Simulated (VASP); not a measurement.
Consider the following.

```
Sr
1.0
    0.00000     2.24490     2.24490
    2.24490     0.00000     2.24490
    2.24490     2.24490     0.00000
Sr
1
Cartesian
  0.00000   0.00000   0.00000
```

The numbers are results of LDA (Ceperley-Alder, Perdew-Zunger), VASP's LDA PAW potentials (set 64) (plane waves; VASP), not measurements. Numerical set-up: 500 eV cut-off, 14×14×14 Γ-centred mesh, first-order Methfessel-Paxton smearing of 0.10 eV, potentials Sr_sv.

Energy and stress use the plane-wave basis of the starting cell.

### Question
The ions, cell shape and volume at an external pressure of 45.0 GPa are relaxed. What does this cell relax into?

### Answer

```
Sr
1.0
    0.00000     2.13161     2.13161
    2.13161     0.00000     2.13161
    2.13161     2.13161     0.00000
Sr
1
Cartesian
  2.13161   0.00000   2.13161
```
Space group Fm-3m (225), at a tolerance of 0.03 Å.

### Question
How do energy and volume change from the first to the last step?

### Answer
The energy (σ→0) changes by +743.5 meV/atom and the volume by -14.4 %, in 4 ionic steps.

```json
[
 {"step": "1", "E(σ→0) (eV)": "-0.3850", "max force (eV/Å)": "0.000", "pressure (GPa)": "30.00", "volume (Å³)": "22.63"},
 {"step": "2", "E(σ→0) (eV)": "1.4016", "max force (eV/Å)": "0.000", "pressure (GPa)": "67.31", "volume (Å³)": "16.37"},
 {"step": "3", "E(σ→0) (eV)": "0.3279", "max force (eV/Å)": "0.000", "pressure (GPa)": "44.35", "volume (Å³)": "19.48"},
 {"step": "4", "E(σ→0) (eV)": "0.3585", "max force (eV/Å)": "0.000", "pressure (GPa)": "44.88", "volume (Å³)": "19.37"}
]
```

The crystal is elemental Sr held in the fcc structure, which is its phase at ambient pressure but not the stable one at the pressure applied here. This run relaxes it under an external pressure of 45 GPa. Symmetry was kept, so distortions that lower it aren't found.
